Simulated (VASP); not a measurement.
# Mn in VASP: single point with PBE

Aim: the single point of Mn with PBE.

Everything below comes from runs of VASP 6.6.1. Logs are shortened: lines on timing, memory, paths and dates and some standing lists are left out, and cuts for length are marked.

## 1. The structure

The cell holds a slab with vacuum, 1 atom: a = 3.048 Å, b = 3.048 Å, c = 14.000 Å, α = 90.00°, β = 90.00°, γ = 120.00°.

The cell was built by a generator and needn't be a form met in nature.

## 2. Single point, PBE, collinear spin, typed start

The input, INCAR:

```
SYSTEM = Mn
ALGO     = Normal         ! electronic algorithm
EDIFF    = 1E-7           ! SCF threshold, eV
ENCUT    = 520            ! plane-wave cutoff, eV
GGA      = PE             ! functional
ISIF     = 2              ! what is computed and relaxed
ISMEAR   = -1             ! smearing method
ISPIN    = 2              ! spin polarisation
LASPH    = .TRUE.         ! aspherical terms in the spheres
LCHARG   = .TRUE.         ! write CHGCAR
LELF     = .TRUE.         ! ELF
LMAXMIX  = 4              ! l up to which the mixer works
LORBIT   = 11             ! projections on sites
LREAL    = .FALSE.        ! projectors in reciprocal space
LVHAR    = .TRUE.       
LWAVE    = .FALSE.        ! write WAVECAR
MAGMOM   = 4.29           ! initial moments
NBANDS   = 16             ! bands
NELM     = 150            ! most SCF steps
PREC     = Accurate       ! precision mode
SIGMA    = 0.05           ! smearing width, eV
```

The input, KPOINTS:

```
k-points
0
G
  20 20 1
  0 0 0
```

The input, POSCAR:

```
Mn
1.0
    3.0480000000      0.0000000000      0.0000000000
   -1.5240000000      2.6396450000      0.0000000000
    0.0000000000      0.0000000000     14.0000000000
Mn
1
Direct
    0.0000000000      0.0000000000      0.5000000000
```

Potentials or basis: VASP PAW PBE potentials, release 64 (Mn_pv).

Run with:

```sh
> cat potpaw_PBE.64/Mn_pv/POTCAR > POTCAR
> mpirun -np 1 vasp_std > vasp.out
```

OUTCAR:

```text
SYSTEM = Mn
   EDIFF = 1E-7
   ENCUT = 520
   GGA = PE
   ISIF = 2
   ISMEAR = -1
   ISPIN = 2
   LASPH = .TRUE.
   LORBIT = 11
   LREAL = .FALSE.
   NELM = 150
   PREC = Accurate

 ion  position               nearest neighbor table
   1  0.000  0.000  0.500-

  LATTYP: Found a hexagonal cell.
 ALAT       =     3.0480000000
 C/A-ratio  =     4.5931758530

  Lattice vectors:

 A1 = (   3.0480000000,   0.0000000000,   0.0000000000)
 A2 = (  -1.5240000000,   2.6396450000,   0.0000000000)
 A3 = (   0.0000000000,   0.0000000000,  14.0000000000)

Analysis of symmetry for initial positions (statically):
=====================================================================
 Subroutine PRICEL returns:
 Original cell was already a primitive cell.

 Routine SETGRP: Setting up the symmetry group for a
 hexagonal supercell.

 Subroutine GETGRP returns: Found 24 space group operations
 (whereof 24 operations were pure point group operations)
 out of a pool of 24 trial point group operations.

The static configuration has the point symmetry D_6h.

Analysis of symmetry for dynamics (positions and initial velocities):
=====================================================================
 Subroutine PRICEL returns:
 Original cell was already a primitive cell.

 Routine SETGRP: Setting up the symmetry group for a
 hexagonal supercell.

 Subroutine GETGRP returns: Found 24 space group operations
 (whereof 24 operations were pure point group operations)
 out of a pool of 24 trial point group operations.

The dynamic configuration has the point symmetry D_6h.

Analysis of structural, dynamic, and magnetic symmetry:
=====================================================================
 Subroutine PRICEL returns:
 Original cell was already a primitive cell.

 Routine SETGRP: Setting up the symmetry group for a
 hexagonal supercell.

 Subroutine GETGRP returns: Found 24 space group operations
 (whereof 24 operations were pure point group operations)
 out of a pool of 24 trial point group operations.

The overall configuration has the point symmetry D_6h.

 Subroutine INISYM returns: Found 24 space group operations
 (whereof 24 operations are pure point group operations),
 and found     1 'primitive' translations

----------------------------------------------------------------------------------------

                                     Primitive cell

  volume of cell :     112.6389

  direct lattice vectors                    reciprocal lattice vectors
     3.048000000  0.000000000  0.000000000     0.328083990  0.189419411  0.000000000
    -1.524000000  2.639645000  0.000000000     0.000000000  0.378838821  0.000000000
     0.000000000  0.000000000 14.000000000     0.000000000  0.000000000  0.071428571

  length of vectors
     3.048000000  3.047999627 14.000000000     0.378838775  0.378838821  0.071428571

  position of ions in fractional coordinates (direct lattice)
     0.000000000  0.000000000  0.500000000

  ion indices of the primitive-cell ions
   primitive index   ion index
                 1           1

----------------------------------------------------------------------------------------

 KPOINTS: k-points

Automatic generation of k-mesh.
 Grid dimensions read from file:
 generate k-points for:   20   20    1

 Generating k-lattice:

  Cartesian coordinates                     Fractional coordinates (reciprocal lattice)
     0.016404199  0.009470971  0.000000000     0.050000000  0.000000000  0.000000000
     0.000000000  0.018941941  0.000000000     0.000000000  0.050000000  0.000000000
     0.000000000  0.000000000  0.071428571     0.000000000  0.000000000  1.000000000

  Length of vectors
     0.018941939  0.018941941  0.071428571

  Shift w.r.t. Gamma in fractional coordinates (k-lattice)
     0.000000000  0.000000000  0.000000000

 Subroutine IBZKPT returns following result:
 ===========================================

 Found     44 irreducible k-points:

 Following reciprocal coordinates:
            Coordinates               Weight
  0.000000  0.000000  0.000000      1.000000
  0.050000  0.000000  0.000000      6.000000
  0.100000  0.000000  0.000000      6.000000
  0.150000  0.000000  0.000000      6.000000
  0.200000  0.000000  0.000000      6.000000
  0.250000  0.000000  0.000000      6.000000
[... 16 lines left out ...]
  0.200000  0.100000  0.000000     12.000000
  0.250000  0.100000  0.000000     12.000000
 [... further k-points ...]
   k-points           NKPTS =     44   k-points in BZ     NKDIM =     44   number of bands    NBANDS=     16
   number of dos      NEDOS =    301   number of ions     NIONS =      1
   total plane-waves  NPLWV =  62208
   dimension x,y,z NGX =    24 NGY =   24 NGZ =  108
   dimension x,y,z NGXF=    48 NGYF=   48 NGZF=  216
   ions per type =               1
   NGX,Y,Z   is equivalent  to a cutoff of  13.09, 13.09, 12.82 a.u.
   NGXF,Y,Z  is equivalent  to a cutoff of  26.18, 26.18, 25.65 a.u.
 SYSTEM =  Mn
   PREC   = accura    normal or accurate (medium, high low for compatibility)
   ISTART =      0    job   : 0-new  1-cont  2-samecut
   ICHARG =      2    charge: 1-file 2-atom 10-const
   ISPIN  =      2    spin polarized calculation?
   LNONCOLLINEAR =      F non collinear calculations
   LSORBIT =      F    spin-orbit coupling
   LASPH  =      T    aspherical Exc in radial PAW
   ENCUT  =  520.0 eV  38.22 Ry    6.18 a.u.   5.67  5.67 26.03*2*pi/ulx,y,z
   NELM   =    150;   NELMIN=  2; NELMDL= -5     # of ELM steps
   EDIFF  = 0.1E-06   stopping-criterion for ELM
   LREAL  =      F    real-space projection
   EDIFFG = 0.1E-05   stopping-criterion for IOM
   NSW    =      0    number of steps for IOM
   IBRION =     -1    ionic relax: 0-MD 1-quasi-New 2-CG
   NFREE  =      0    steps in history (QN), initial steepest desc. (CG)
   ISIF   =      2    stress and relaxation
   ISYM   =      2    0-nonsym 1-usesym 2-fastsym
   POTIM  = 0.5000    time-step for ionic-motion
   TEBEG  =    0.0;   TEEND  =   0.0 temperature during run
   PSTRESS=    0.0 pullay stress
   NELECT =      13.0000    total number of electrons
   NUPDOWN=      -1.0000    fix difference up-down
   EMIN   =  10.00;   EMAX   =-10.00  energy-range for DOS
   EFERMI =   0.00;   METHOD = LEGACY
   ISMEAR =    -1;   SIGMA  =   0.05  broadening in eV -4-tet -1-fermi 0-gaus
   EFERMI_NEDOS =   21; number of points for ismear=-14 and -15
   IALGO  =     38    algorithm
   IMIX   =      4    mixing-type and parameters
     AMIX     =   0.40;   BMIX     =  1.00
     AMIX_MAG =   1.60;   BMIX_MAG =  1.00
  volume/ion in A,a.u.               =     112.64       760.13
  Fermi-wavevector in a.u.,A,eV,Ry     =   0.797064  1.506232  8.643928  0.635311
  Thomas-Fermi vector in A             =   1.903708
   LORBIT       =     11    0 simple, 1 ext, 2 COOP (PROOUT), +10 PAW based schemes
   GGA     = PE    functional components
   LHFCALC =     F    Hartree Fock is set to
   AEXX    =    0.0000 exact exchange contribution
   IVDW    =     0    specifies the selected vdW correction
   LEPSILON=     F    determine dielectric tensor
   LRPA    =     F    only Hartree local field effects (RPA)
 spin polarized calculation
  energy-cutoff  :      520.00
  volume of cell :      112.64
 maximum number of plane-waves:      3062
 NGX is ok and might be reduce to    24
   NGX = 11   NGY = 11   NGZ = 53

 number of electron      12.9999994 magnetization       4.5934712

 Free energy of the ion-electron system (eV)
  ---------------------------------------------------
  ext. energy  EPLUGINS =         0.00000000
  ---------------------------------------------------
  free energy    TOTEN  =        -6.91074686 eV

  energy without entropy =       -6.88840987  energy(sigma->0) =       -6.89957836

 E-fermi :  -1.7312     XC(G=0):  -3.0259

 val. band max:       -1.7405313762   @ k =   0.3500   0.3000   0.0000
 cond. band min:      -1.7283102883   @ k =   0.2000   0.2000   0.0000
 fundamental gap:      0.0122210878
 Fermi energy:        -1.7311682128

 spin component 1

 k-point     1 :       0.0000    0.0000    0.0000
  band No.  band energies     occupation
      1     -52.6840      1.00000
      2     -52.1066      1.00000
      3     -52.1066      1.00000
      4      -7.1132      1.00000
      5      -5.0907      1.00000
      6      -4.5314      1.00000
[... 8 lines left out ...]
     15       6.1695      0.00000
     16      10.8346      0.00000

 k-point     2 :       0.0500    0.0000    0.0000
  band No.  band energies     occupation
      1     -52.6838      1.00000
      2     -52.1080      1.00000
      3     -52.1069      1.00000
      4      -7.0538      1.00000
      5      -5.0797      1.00000
      6      -4.5457      1.00000
[... 8 lines left out ...]
     15       6.2183      0.00000
     16      10.8916      0.00000
[... 387 lines left out ...]
      5      -4.9739      1.00000
      6      -4.8334      1.00000
[... 8 lines left out ...]
     15       7.1770      0.00000
     16       7.6317      0.00000

 k-point    24 :       0.2500    0.1000    0.0000
  band No.  band energies     occupation
      1     -52.6793      1.00000
      2     -52.1459      1.00000
      3     -52.1190      1.00000
      4      -5.4380      1.00000
      5      -5.0783      1.00000
      6      -4.8012      1.00000
[... 8 lines left out ...]
     15       7.7440      0.00000
     16       8.0376      0.00000

 [... further k-points ...]

 spin component 2

 k-point     1 :       0.0000    0.0000    0.0000
  band No.  band energies     occupation
      1     -48.0807      1.00000
      2     -47.8539      1.00000
      3     -47.8539      1.00000
      4      -5.9901      1.00000
      5      -1.5159      0.01332
      6      -1.2962      0.00017
[... 8 lines left out ...]
     15       6.7476      0.00000
     16      11.2780      0.00000

 k-point     2 :       0.0500    0.0000    0.0000
  band No.  band energies     occupation
      1     -48.0805      1.00000
      2     -47.8557      1.00000
      3     -47.8543      1.00000
      4      -5.9300      1.00000
      5      -1.4950      0.00881
      6      -1.3051      0.00020
[... 8 lines left out ...]
     15       6.7938      0.00000
     16      11.3365      0.00000
[... 387 lines left out ...]
      5      -1.5087      0.01156
      6      -1.5016      0.01004
[... 8 lines left out ...]
     15       7.9598      0.00000
     16       8.4588      0.00000

 k-point    24 :       0.2500    0.1000    0.0000
  band No.  band energies     occupation
      1     -48.0748      1.00000
      2     -47.9025      1.00000
      3     -47.8690      1.00000
      4      -3.8536      1.00000
      5      -1.5988      0.06614
      6      -1.5579      0.03031
[... 8 lines left out ...]
     15       8.2352      0.00000
     16       8.6239      0.00000

 [... further k-points ...]

------------------------ aborting loop because EDIFF is reached ----------------------------------------

  FORCE on cell =-STRESS in cart. coord.  units (eV):
  Direction    XX          YY          ZZ          XY          YZ          ZX
  --------------------------------------------------------------------------------------
  -------------------------------------------------------------------------------------
  Total       -1.6894213     -1.6894207     -0.0053367      0.0000000      0.0000000     -0.0000000
  in kB      -24.0303459    -24.0303380     -0.0759091      0.0000000      0.0000000     -0.0000000
  external PRESSURE =     -16.0455310 kB  Pullay stress =       0.0000000 kB

 VOLUME and BASIS-vectors are now :
 -----------------------------------------------------------------------------
  energy-cutoff  :      520.00
  volume of cell :      112.64
      direct lattice vectors                 reciprocal lattice vectors
     3.048000000  0.000000000  0.000000000     0.328083990  0.189419411  0.000000000
    -1.524000000  2.639645000  0.000000000     0.000000000  0.378838821  0.000000000
     0.000000000  0.000000000 14.000000000     0.000000000  0.000000000  0.071428571

 POSITION                                       TOTAL-FORCE (eV/Angst)
 -----------------------------------------------------------------------------------
      0.00000      0.00000      7.00000         0.000000      0.000000      0.000000
 -----------------------------------------------------------------------------------
    total drift:                                0.000000      0.000000      0.000000

  FREE ENERGIE OF THE ION-ELECTRON SYSTEM (eV)
  ---------------------------------------------------
  free  energy   TOTEN  =        -6.9107468553 eV

  energy  without entropy=       -6.8884098734  energy(sigma->0) =       -6.89957836

 total charge

# of ion       s       p       d       tot
------------------------------------------
    1        0.325   6.095   4.878  11.297

 magnetization (x)

# of ion       s       p       d       tot
------------------------------------------
    1        0.032   0.031   4.071   4.134
```

Run time: 6.5 min. Hardware: 1 thread of AMD EPYC 7R43 (Zen 3), shared host; peak memory 0.29 GiB.

What came out:

```
Free energy                                           : -6.9107 eV
Band gap on the k mesh                                : none (metal or under the smearing width)
Net moment                                            : 4.59 μB per cell
Site moments                                          : Mn +4.13 μB
Valence electrons inside the program's atomic spheres : Mn 11.30
```

Levels at points of the mesh, in eV from the Fermi level:
Spin up:
```tsv
k point	band 5	band 6	band 7	band 8	band 9	band 10	band 11	band 12	band 13	band 14
(0.00, 0.00, 0.00)	-3.36	-2.80	-2.80	-2.63	-2.63	-0.53	2.71	3.79	4.37	7.35
(0.50, 0.00, 0.00)	-3.58	-2.94	-2.80	-1.83	0.19	2.11	4.47	6.48	7.91	8.13
```
Spin down:
| k point | band 2 | band 3 | band 4 | band 5 | band 6 | band 7 |
| --- | --- | --- | --- | --- | --- | --- |
| (0.00, 0.00, 0.00) | -46.12 | -46.12 | -4.26 | 0.22 | 0.43 | 0.77 |
| (0.50, 0.00, 0.00) | -46.20 | -46.14 | -1.04 | 0.02 | 0.95 | 1.07 |
